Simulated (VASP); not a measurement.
# Zr2CrN2 (Cmmm) in VASP: notebook, part 2 of 2

VASP 6.6.1. Earlier steps stand in the parts before.

## 4. Relaxation of cell and atoms, PBE, collinear spin, ferromagnetic start

This run uses another cell than the first one, of 14.62 Å³/atom, 0.922 times its volume.

File INCAR:

```
SYSTEM = Zr2CrN2
PREC = Normal ; ENCUT = 520
EDIFF = 1E-4 ; ISMEAR = 0
SIGMA = 0.15 ; LREAL = .False.
LASPH = .True. ; NELM = 60
ALGO = Fast ; ISIF = 3
LWAVE = .False. ; LCHARG = .False.
ISPIN = 2 ; MAGMOM = 0 0 3 0 0
LORBIT = 11 ; LMAXMIX = 4
GGA = PE ; IBRION = 2
NSW = 24 ; EDIFFG = -0.08
```

File KPOINTS:

```
regular mesh
0
Gamma
  4 4 4
  0 0 0
```

File POSCAR:

```
Zr2CrN2
1.0
    4.7089479400      0.0000000000      0.0000000000
   -2.3544739700      4.0780685400      0.0000000000
    0.0000000000      0.0000000000      3.8068904300
Zr Cr N
2 1 2
Direct
    0.3333333300      0.6666666700      0.4181896300
    0.6666666700      0.3333333300      0.4181896300
    0.0000000000      0.0000000000      0.4411046400
    0.3333333300      0.6666666700      0.9823305800
    0.6666666700      0.3333333300      0.9823305800
```

Potentials or basis: VASP PAW PBE potentials, release 64 (Zr_sv, Cr_pv, N).

Launch:

```console
$ cat potpaw_PBE.64/Zr_sv/POTCAR potpaw_PBE.64/Cr_pv/POTCAR potpaw_PBE.64/N/POTCAR > POTCAR
$ mpirun -np 1 vasp_std > vasp.out
```

OUTCAR:

```text
SYSTEM = Zr2CrN2
   PREC = Normal
   ENCUT = 520
   EDIFF = 1E-4
   ISMEAR = 0
   LREAL = .False.
   LASPH = .True.
   NELM = 60
   ISIF = 3
   ISPIN = 2
   LORBIT = 11
   GGA = PE
   IBRION = 2
   NSW = 24
   EDIFFG = -0.08

 ion  position               nearest neighbor table
   1  0.333  0.667  0.418-   4 1.66   4 2.15   2 2.72   2 2.72   2 2.72   3 2.72   3 2.72   3 2.72

   2  0.667  0.333  0.418-   5 1.66   5 2.15   1 2.72   1 2.72   1 2.72   3 2.72   3 2.72   3 2.72

   3  0.000  0.000  0.441-   1 2.72   2 2.72   1 2.72   2 2.72   2 2.72   1 2.72
   4  0.333  0.667  0.982-   1 1.66   1 2.15
   5  0.667  0.333  0.982-   2 1.66   2 2.15

  LATTYP: Found a hexagonal cell.
 ALAT       =     4.7089479400
 C/A-ratio  =     0.8084375700

  Lattice vectors:

 A1 = (   4.7089479400,   0.0000000000,   0.0000000000)
 A2 = (  -2.3544739700,   4.0780685400,   0.0000000000)
 A3 = (   0.0000000000,   0.0000000000,   3.8068904300)

Analysis of symmetry for initial positions (statically):
=====================================================================
 Subroutine PRICEL returns:
 Original cell was already a primitive cell.

 Routine SETGRP: Setting up the symmetry group for a
 hexagonal supercell.

 Subroutine GETGRP returns: Found 12 space group operations
 (whereof 12 operations were pure point group operations)
 out of a pool of 24 trial point group operations.

The static configuration has the point symmetry C_6v.

Analysis of symmetry for dynamics (positions and initial velocities):
=====================================================================
 Subroutine PRICEL returns:
 Original cell was already a primitive cell.

 Routine SETGRP: Setting up the symmetry group for a
 hexagonal supercell.
[... 141 lines left out ...]
   LEPSILON=     F    determine dielectric tensor
   LRPA    =     F    only Hartree local field effects (RPA)
 conjugate gradient relaxation of ions
 spin polarized calculation
 RMM-DIIS sequential band-by-band and
 Gauss-broadening in eV      SIGMA  =   0.15
  energy-cutoff  :      520.00
  volume of cell :       73.11
 maximum number of plane-waves:      2006
   NGX = 17   NGY = 17   NGZ = 15

--------------------------------------- Ionic step        1  -------------------------------------------

 number of electron      45.9999964 magnetization       3.5711742

 Free energy of the ion-electron system (eV)
  ---------------------------------------------------
  ext. energy  EPLUGINS =         0.00000000
  ---------------------------------------------------
  free energy    TOTEN  =       -33.85791193 eV

  energy without entropy =      -33.80468394  energy(sigma->0) =      -33.83129794

------------------------ aborting loop because EDIFF is reached ----------------------------------------

  FORCE on cell =-STRESS in cart. coord.  units (eV):
  Direction    XX          YY          ZZ          XY          YZ          ZX
  --------------------------------------------------------------------------------------
  -------------------------------------------------------------------------------------
  Total       18.2991797     18.2991797     35.1021490      0.0000000     -0.0000000     -0.0000000
  in kB      401.0452877    401.0452874    769.2995889      0.0000000     -0.0000000     -0.0000000
  external PRESSURE =     523.7967213 kB  Pullay stress =       0.0000000 kB
[... 1663 lines left out ...]
     28       7.6376      0.00000
     29       7.6694      0.00000

[... ionic steps 4 to 17 ...]

--------------------------------------- Ionic step       18  -------------------------------------------

 number of electron      45.9999918 magnetization      -3.7746114

------------------------ aborting loop because EDIFF is reached ----------------------------------------
[... 73 lines left out ...]
--------------------------------------- Ionic step       20  -------------------------------------------

 number of electron      45.9999922 magnetization      -3.7693020

 Free energy of the ion-electron system (eV)
  ---------------------------------------------------
  ext. energy  EPLUGINS =         0.00000000
  ---------------------------------------------------
  free energy    TOTEN  =       -38.82788087 eV

  energy without entropy =      -38.78248435  energy(sigma->0) =      -38.80518261

 E-fermi :   4.3377     XC(G=0):  -9.6577

 val. band max:        4.3282739218   @ k =   0.5000   0.0000   0.0000
 cond. band min:       4.3402260595   @ k =   0.2500   0.2500   0.0000
 fundamental gap:      0.0119521377
 Fermi energy:         4.3376711593
[... 803 lines left out ...]
  FREE ENERGIE OF THE ION-ELECTRON SYSTEM (eV)
  ---------------------------------------------------
  free  energy   TOTEN  =       -38.8278808737 eV

  energy  without entropy=      -38.7824843538  energy(sigma->0) =      -38.80518261

 reached required accuracy - stopping structural energy minimisation

 total charge

# of ion       s       p       d       tot
------------------------------------------
    1        2.245   5.990   1.696   9.932
    2        2.245   5.990   1.696   9.932
    3        0.304   6.067   4.101  10.472
    4        1.336   2.258   0.000   3.594
    5        1.336   2.258   0.000   3.594
--------------------------------------------------
tot          7.467  22.564   7.493  37.523

 magnetization (x)

# of ion       s       p       d       tot
------------------------------------------
    1        0.014   0.013   0.099   0.126
    2        0.014   0.013   0.099   0.126
    3       -0.075  -0.031  -3.760  -3.866
    4        0.001   0.109   0.000   0.110
    5        0.001   0.109   0.000   0.110
--------------------------------------------------
tot         -0.045   0.214  -3.561  -3.393
```

It took 7.6 min on 1 thread of Intel Xeon 6975P-C (Granite Rapids), shared host; peak memory 0.19 GiB.

What came out:

```yaml
Free_energy: -38.8279 eV
Relaxed_volume: 20.79 Å³/atom
Relaxed_cell: a = 5.473 Å, b = 5.473 Å, c = 4.007 Å, α = 90.00°, β = 90.00°, γ = 120.00°
Space_group_after_relaxing_to_0.05_Å: P6mm (No. 183)
Energy_gained_by_relaxing: 994.0 meV/atom
Ionic_steps: 20
Pressure_after_relaxing: 0.2 GPa
Largest_force_after_relaxing: 0.069 eV/Å
Band_gap_on_the_k_mesh: none (metal or under the smearing width)
Net_moment: -3.77 μB per cell
Site_moments: Zr +0.13; Cr -3.87; N +0.11 μB
Valence_electrons_inside_the_program's_atomic_spheres: Zr 9.93; Cr 10.47; N 3.59
```

Forces in eV/Å, atoms in the order of the input:
```
Zr   0.000  0.000  0.001
Zr   0.000  0.000  0.001
Cr   0.000  0.000 -0.069
N    0.000  0.000  0.034
N    0.000  0.000  0.034
```

The path:
| step | energy change (eV) | largest force (eV/Å) | pressure (GPa) | volume (Å³) |
| --- | --- | --- | --- | --- |
| 1 | 0.0000 | 8.8186 | 52.38 | 73.11 |
| 2 | -0.6027 | 2.1578 | -3.62 | 135.47 |
| 3 | -1.4751 | 1.8736 | -3.47 | 123.72 |
| 4 | -2.1179 | 1.7743 | -3.02 | 115.01 |
| 5 | -3.6659 | 2.1647 | 5.40 | 92.56 |
| 6 | -3.5788 | 0.8865 | 18.69 | 82.47 |
| 7 | -3.7591 | 2.0032 | 9.62 | 88.73 |
| 8 | -3.7660 | 1.9098 | 10.57 | 87.82 |
| 9 | -4.5060 | 0.2011 | -3.41 | 104.60 |
| 10 | -4.5058 | 0.1551 | -5.75 | 105.49 |
| 11 | -4.7732 | 1.1437 | 1.32 | 107.86 |
| 12 | -4.9347 | 0.5498 | -1.55 | 107.21 |
| 13 | -4.9378 | 0.4511 | -2.02 | 107.07 |
| 14 | -4.9381 | 0.4667 | -1.99 | 107.09 |
| 15 | -4.9676 | 0.1620 | 0.45 | 103.62 |
| 16 | -4.9696 | 0.0939 | -0.15 | 104.30 |
| 17 | -4.9697 | 0.0879 | -0.13 | 104.22 |
| 18 | -4.9696 | 0.0878 | -0.06 | 104.16 |
| 19 | -4.9699 | 0.0861 | 0.30 | 103.96 |
| 20 | -4.9700 | 0.0692 | 0.18 | 103.95 |

Final structure:
```xyz
5
Lattice="5.4727 0.0000 0.0000 -2.7364 4.7395 0.0000 0.0000 0.0000 4.0075" Properties=species:S:1:pos:R:3 pbc="T T T"
Zr    0.0000    3.1597    1.8086
Zr    2.7364    1.5798    1.8086
Cr    0.0000    0.0000    1.7488
N     0.0000    3.1597    3.8134
N     2.7364    1.5798    3.8134
```

Levels at points of the mesh, in eV from the Fermi level:
Spin up:
```
           k point  band 16  band 17  band 18  band 19  band 20  band 21  band 22  band 23  band 24  band 25
(0.00, 0.00, 0.00)    -1.91    -1.00    -1.00    -0.22     0.20     1.00     1.00     1.40     1.40     1.50
(0.50, 0.00, 0.00)    -1.76    -1.18    -0.23    -0.13    -0.01     0.01     0.07     0.55     1.01     1.36
(0.00, 0.00, 0.50)    -3.25    -3.25    -2.72    -1.89    -1.89     0.48     0.48     1.04     1.04     2.07
(0.50, 0.00, 0.50)    -3.55    -3.20    -2.09    -1.46    -1.04    -0.92    -0.34     0.16     1.24     2.54
```
Spin down:
```
           k point  band 23  band 24  band 25  band 26  band 27  band 28
(0.00, 0.00, 0.00)    -0.66     0.13     0.60     0.95     0.95     1.61
(0.50, 0.00, 0.00)     0.07     0.15     0.17     0.36     0.37     1.62
(0.00, 0.00, 0.50)    -0.48    -0.48    -0.06     0.27     0.27     1.46
(0.50, 0.00, 0.50)    -0.94    -0.70    -0.64     0.09     0.29     1.40
```

Caveat: the k mesh is coarse (spacing up to 0.41 Å⁻¹), so the values aren't converged; the volume moved by over 15 % at a fixed basis, so the end points are rough; a cell with one magnetic atom can't hold antiferromagnetic order, which such compounds often take; the relaxation stopped at a loose force limit of 0.08 eV/Å, so its end isn't a converged minimum. With open d or f shells a metallic result of PBE can be an artefact of self-interaction; +U or a hybrid may open a gap.

## 5. Relaxation of cell and atoms, PBE, collinear spin, ferromagnetic start

This run uses another cell than the first one, of 13.87 Å³/atom, 0.874 times its volume.

INCAR is that of step 4.

File KPOINTS:

```
regular mesh
0
Gamma
  4 4 3
  0 0 0
```

File POSCAR:

```
Zr2CrN2
1.0
    3.6318650400      0.0000000000      0.0000000000
   -1.8159325200      3.1452873900      0.0000000000
    0.0000000000      0.0000000000      6.0718133500
Zr Cr N
2 1 2
Direct
    0.6666666700      0.3333333300      0.7327489300
    0.3333333300      0.6666666700      0.2672510700
    0.0000000000      0.0000000000      0.0000000000
    0.3333333300      0.6666666700      0.6356680400
    0.6666666700      0.3333333300      0.3643319600
```

Launch:

```console
$ cat potpaw_PBE.64/Zr_sv/POTCAR potpaw_PBE.64/Cr_pv/POTCAR potpaw_PBE.64/N/POTCAR > POTCAR
$ mpirun -np 1 vasp_std > vasp.out
```

It took 4.2 min on 1 thread of Intel Xeon 6975P-C (Granite Rapids), shared host; peak memory 0.18 GiB.

It converged, with:

```yaml
Free_energy: -44.7519 eV
Relaxed_volume: 15.78 Å³/atom
Relaxed_cell: a = 3.535 Å, b = 3.535 Å, c = 7.293 Å, α = 90.00°, β = 90.00°, γ = 120.00°
Space_group_after_relaxing_to_0.05_Å: P-3m1 (No. 164)
Energy_gained_by_relaxing: 198.3 meV/atom
Ionic_steps: 14
Pressure_after_relaxing: 0.4 GPa
Largest_force_after_relaxing: 0.067 eV/Å
Band_gap_on_the_k_mesh: none (metal or under the smearing width)
Net_moment: -0.20 μB per cell
Site_moments: Zr -0.04; Cr -0.10; N +0.00 μB
Valence_electrons_inside_the_program's_atomic_spheres: Zr 9.87; Cr 10.54; N 3.76
```

Forces on the atoms (eV/Å):
```
Zr   0.000  0.000  0.067
Zr   0.000  0.000 -0.067
Cr   0.000  0.000  0.000
N    0.000  0.000  0.019
N    0.000  0.000 -0.019
```

Stress tensor (GPa, compression positive):
```
 0.78  0.00  0.00
 0.00  0.78  0.00
 0.00  0.00 -0.36
```

The path:
```csv
step,energy change (eV),largest force (eV/Å),pressure (GPa),volume (Å³)
1,0.0000,3.3345,20.16,69.36
2,0.3083,1.9000,-19.60,88.36
3,-0.1207,2.2595,-5.12,75.93
4,-0.1383,2.1672,-8.28,77.90
5,-0.7885,0.4011,0.70,76.05
6,-0.7997,0.5181,2.09,75.76
7,-0.8533,0.5554,0.32,77.52
8,-0.8635,0.5844,-1.88,79.32
9,-0.9434,0.4830,-0.16,78.54
10,-0.9469,0.4521,0.56,78.43
11,-0.9509,0.4119,1.75,78.22
12,-0.9648,0.4166,3.14,77.79
13,-0.9878,0.1818,1.78,78.45
14,-0.9916,0.0673,0.40,78.91
```

Final structure:
```
CELL_PARAMETERS angstrom
3.53460 0.00000 0.00000
-1.76730 3.06105 0.00000
0.00000 0.00000 7.29349
ATOMIC_POSITIONS crystal
Zr 0.66667 0.33333 0.68685
Zr 0.33333 0.66667 0.31315
Cr 0.00000 0.00000 0.00000
N 0.33333 0.66667 0.62569
N 0.66667 0.33333 0.37431
```

Levels at points of the mesh, in eV from the Fermi level:
Spin up:
```
           k point  band 20  band 21  band 22  band 23  band 24  band 25  band 26  band 27
(0.00, 0.00, 0.00)    -3.04    -0.45    -0.35    -0.35     0.71     0.71     2.25     2.25
(0.50, 0.00, 0.00)    -1.74    -0.75    -0.69     0.02     0.06     0.78     0.86     1.37
```
Spin down:
```csv
k point,band 19,band 20,band 21,band 22,band 23,band 24,band 25,band 26,band 27,band 28
"(0.00, 0.00, 0.00)",-3.86,-3.07,-0.45,-0.45,-0.24,0.51,0.51,2.22,2.22,2.56
"(0.50, 0.00, 0.00)",-2.46,-1.89,-0.73,-0.65,-0.52,-0.05,0.75,1.15,1.65,1.80
```

Caveat: the k mesh is coarse (spacing up to 0.50 Å⁻¹), so the values aren't converged; the relaxation stopped at a loose force limit of 0.08 eV/Å, so its end isn't a converged minimum. With open d or f shells a metallic result of PBE can be an artefact of self-interaction; +U or a hybrid may open a gap.

## 6. The runs side by side

```tsv
k mesh	gap on the mesh (eV)	pressure (GPa)	moment (μB)	relaxed volume (Å³/atom)	largest force (eV/Å)
4 × 4 × 3	none	0.4	0.20	15.78	0.07
5 × 5 × 5	none	0.2	4.70	16.04	0.01
4 × 4 × 4	none	0.2	3.77	20.79	0.07
```

Alike in all rows: task relaxation of cell and atoms; level PBE; potentials or basis VASP PAW PBE potentials, release 64 (Zr_sv, Cr_pv, N); spin collinear, ferromagnetic start; cell relaxed; cutoff (eV) 520; smearing gaussian 0.15 eV; the mesh is coarse, so values aren't converged.

Caveats: all runs use coarse meshes; the relaxation stopped at a loose force limit of 0.08 eV/Å, so its end isn't a converged minimum; the volume moved by over 15 % at a fixed basis, so the end points are rough (some runs); a cell with one magnetic atom can't hold antiferromagnetic order, which such compounds often take (some runs).

Total energies depend on the potentials used, so only differences within one code and one set of settings carry meaning.
